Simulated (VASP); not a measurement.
Computed with vdW-DF2, VASP's PBE PAW potentials (set 64) (plane waves; VASP).

The input files of a VASP run:

File POSCAR:
```
InP
1.0
  0.0000000000   2.9907208023   2.9907208023
  2.9907208023   0.0000000000   2.9907208023
  2.9907208023   2.9907208023   0.0000000000
In P
1 1
Direct
  0.0000000000   0.0000000000   0.0000000000
  0.2500000000   0.2500000000   0.2500000000
```

### INCAR
```
SYSTEM = InP
PREC = Accurate; ENCUT = 520; LREAL = F
LASPH = T
EDIFF = 1E-7; NELM = 100; ALGO = Normal
LMAXMIX = 4
ISMEAR = 1; SIGMA = 0.1
GGA = ML; LUSE_VDW = T; AGGAC = 0.0
ZAB_VDW = -1.8867
ISIF = 2
LWAVE = F; LCHARG = F
```

KPOINTS:
```
K-points
0
gamma
 10 10 10
0 0 0
```

POTCAR, in this order: In_d P (PBE.64 set). Program: vasp_std.

Unless said otherwise, spin-orbit coupling is left out, though it shifts the bands of the heavy elements here.

Q: Estimate the energy per atom (σ→0), pressure, band gap (on the k-mesh).

A: 
The energy per atom (σ→0) is -1.594 eV/atom and the band gap (on the k-mesh) is 0.16 eV. The pressure is 3.35 GPa.

OSZICAR:
```
...
DAV:  10    -0.318771789736E+01    0.26507E-04   -0.35172E-04  1655   0.158E-01    0.142E-01
DAV:  11    -0.318773862437E+01   -0.20727E-04   -0.85298E-05  1432   0.936E-02    0.581E-02
DAV:  12    -0.318773644118E+01    0.21832E-05   -0.25862E-05  1552   0.646E-02    0.178E-02
DAV:  13    -0.318773664230E+01   -0.20112E-06   -0.73818E-07  1413   0.727E-03    0.195E-02
DAV:  14    -0.318773598891E+01    0.65339E-06   -0.16197E-07  1240   0.484E-03    0.144E-02
DAV:  15    -0.318773544086E+01    0.54804E-06   -0.54453E-07  1452   0.901E-03    0.503E-03
DAV:  16    -0.318773539923E+01    0.41637E-07   -0.29509E-08   696   0.178E-03
   1 F= -.31877354E+01 E0= -.31878131E+01  d E =0.233037E-03
```

The compound is InP in the zinc blende structure. This cell is one point of a volume scan, at 0.94 of the reference volume.
